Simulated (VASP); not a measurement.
Method: PBE GGA, VASP's PBE PAW potentials (set 64) (plane waves; VASP 6.6.1).

VASP ran on this input.

### INCAR
```
ALGO=Normal
EDIFF=1E-6
ENCUT=300
GGA=PE
ISIF=2
ISMEAR=1
ISPIN=2
ISYM=0
LASPH=.TRUE.
LCHARG=.FALSE.
LMAXMIX=4
LORBIT=11
LREAL=.FALSE.
LWAVE=.FALSE.
MAGMOM=4*4.0 4*0.0
NELM=100
PREC=Accurate
SIGMA=0.136
SYSTEM=MnSb
```

KPOINTS:
```
Automatic
0
Gamma
  4 4 1
0.5 0.5 0.5
```

**POSCAR**
```
MnSb
1
    3.8859590000     0.0000000000     0.0000000000
   -1.9429800000     3.3653400000     0.0000000000
    0.0000000000     0.0000000000    13.1097740000
Mn Sb
4 4
Direct
  0.3333330000   0.6666670000   0.1250000000
  0.6666670000   0.3333330000   0.6250000000
  0.6666670000   0.3333330000   0.8750000000
  0.3333330000   0.6666670000   0.3750000000
  0.0000000000   0.0000000000   0.0000000000
  0.0000000000   0.0000000000   0.5000000000
  0.3333330000   0.6666670000   0.7500000000
  0.6666670000   0.3333330000   0.2500000000
```

POTCAR, in this order: Mn_pv Sb (PBE.64 set). Program: vasp_std.

Problem. What will the output report for the number of irreducible k-points (NKPTS), largest plane-wave count, FFT grid (NGX, NGY, NGZ)?

Solution. 
* **number of irreducible k-points (NKPTS)**: 24
* **largest plane-wave count**: 2044
* **FFT grid (NGX, NGY, NGZ)**: 24 × 24 × 80

The structure was generated: MnSb was put into an ordered model structure, which need not be its known phase. The cell was not relaxed at this level. The k-mesh is coarse (spacing up to 0.48 per Å, 2π included), so the numbers may not be converged in it. The run is one of a series of settings (ISYM = 0 against the base run), some of them coarse on purpose.
